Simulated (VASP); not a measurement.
All values below come from PBEsol GGA, VASP's PBE PAW potentials (set 64) (plane waves; VASP).

VASP ran on this input.

INCAR:
```
! general
SYSTEM =NbIr3
PREC   =Accurate
ENCUT  =480   ! plane-wave cut-off (eV)
LREAL  =.False.   ! projection in real space or not
LASPH  =.True.   ! aspherical one-centre terms

! electronic loop
EDIFF  =1E-7
NELM   =100   ! most electronic steps
ALGO   =Normal   ! blocked Davidson
LMAXMIX=6

! smearing
ISMEAR =1
SIGMA  =0.1

! functional
GGA    =PS

! ions
ISIF   =2

! output
LWAVE  =.False.
LCHARG =.False.
```

**POSCAR**
```
NbIr3
1
    3.9598444549     0.0000000000     0.0000000000
    0.0000000000     3.9598444549     0.0000000000
    0.0000000000     0.0000000000     3.9598444549
Nb Ir
1 3
Direct
  0.0000000000   0.0000000000   0.0000000000
  0.5000000000   0.5000000000   0.0000000000
  0.0000000000   0.5000000000   0.5000000000
  0.5000000000   0.0000000000   0.5000000000
```

File KPOINTS:
```
Automatic mesh
0
G
8 8 8
```

POTCAR, in this order: Nb_sv Ir (PBE.64 set). Program: vasp_std.

Output

File OSZICAR:
```
       N       E                     dE             d eps       ncg     rms          rms(c)
DAV:   1     0.436503574210E+03    0.43650E+03   -0.18528E+04  1680   0.159E+03
DAV:   2    -0.122544268268E+02   -0.44876E+03   -0.44049E+03  1696   0.538E+02
DAV:   3    -0.435888748045E+02   -0.31334E+02   -0.30599E+02  2536   0.127E+02
DAV:   4    -0.454981837480E+02   -0.19093E+01   -0.18997E+01  2752   0.343E+01
DAV:   5    -0.455637274801E+02   -0.65544E-01   -0.65493E-01  2584   0.554E+00    0.217E+01
DAV:   6    -0.431640301210E+02    0.23997E+01   -0.48748E+00  2504   0.213E+01    0.709E+00
DAV:   7    -0.427925917032E+02    0.37144E+00   -0.20476E+00  2888   0.109E+01    0.235E+00
DAV:   8    -0.427634668455E+02    0.29125E-01   -0.14129E-01  2560   0.328E+00    0.166E+00
DAV:   9    -0.427504838891E+02    0.12983E-01   -0.27087E-02  2616   0.137E+00    0.399E-01
DAV:  10    -0.427499559266E+02    0.52796E-03   -0.18724E-03  2448   0.434E-01    0.411E-02
DAV:  11    -0.427499823186E+02   -0.26392E-04   -0.96991E-05  2888   0.742E-02    0.241E-02
DAV:  12    -0.427499903188E+02   -0.80003E-05   -0.22898E-05  2552   0.434E-02    0.724E-03
DAV:  13    -0.427499895387E+02    0.78012E-06   -0.39903E-06  2576   0.187E-02    0.294E-03
DAV:  14    -0.427499892964E+02    0.24233E-06   -0.20603E-07  1760   0.423E-03    0.765E-04
DAV:  15    -0.427499892245E+02    0.71902E-07   -0.37877E-08  1552   0.212E-03
   1 F= -.42749989E+02 E0= -.42749574E+02  d E =-.124428E-02
```

### OUTCAR
```
------------------------ aborting loop because EDIFF is reached ----------------------------------------
  FORCE on cell =-STRESS in cart. coord.  units (eV):
  Direction    XX          YY          ZZ          XY          YZ          ZX
  --------------------------------------------------------------------------------------
  Total       -6.9309381     -6.9309381     -6.9309381     -0.0000000     -0.0000000      0.0000000
  in kB     -178.8414658   -178.8414658   -178.8414658     -0.0000000     -0.0000000      0.0000000
  external PRESSURE =    -178.8414658 kB  Pullay stress =       0.0000000 kB
  volume of cell :       62.09
      direct lattice vectors                 reciprocal lattice vectors
     3.959844455  0.000000000  0.000000000     0.252535172  0.000000000  0.000000000
     0.000000000  3.959844455  0.000000000     0.000000000  0.252535172  0.000000000
     0.000000000  0.000000000  3.959844455     0.000000000  0.000000000  0.252535172
  FREE ENERGIE OF THE ION-ELECTRON SYSTEM (eV)
  ---------------------------------------------------
  free  energy   TOTEN  =       -42.7499892245 eV

  energy  without entropy=      -42.7487449443  energy(sigma->0) =      -42.74957446
```
(Selected blocks of OUTCAR.)

The structure comes from a computed database's NbIr3 entry (Pm-3m); how it stands against other phases isn't given here. This cell was strained or had an atom moved on purpose.
